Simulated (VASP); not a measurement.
Given:

```yaml
crystal:
  lattice:
    - [0.00000, 2.41490, 2.41490]
    - [2.41490, 0.00000, 2.41490]
    - [2.41490, 2.41490, 0.00000]
  atoms:
    - { symbol: Eu, position: [0.00000, 0.00000, 0.00000] }
    - { symbol: O, position: [0.50000, 0.50000, 0.50000] }
```

Calculation: PBE GGA with D3 dispersion (Becke-Johnson damping), VASP's PBE PAW potentials (set 64) (plane waves; VASP). Numerical set-up: 520 eV cut-off, 9×9×9 Γ-centred mesh, Gaussian smearing of 0.050 eV, potentials Eu_2 O.

The 4f electrons are frozen in the core of the lanthanide potential, so 4f levels, which can set the real gap, and their magnetism are missing.

**Question.** Give the stress tensor in GPa (positive for a compressed cell).

**Answer.** 
```
8.59  0.00  0.00
0.00  8.59  0.00
0.00  0.00  8.59
```
The pressure is its mean diagonal, 8.59 GPa.

The compound is EuO in the rock salt structure. This cell is one point of a volume scan, at 0.94 of the reference volume.
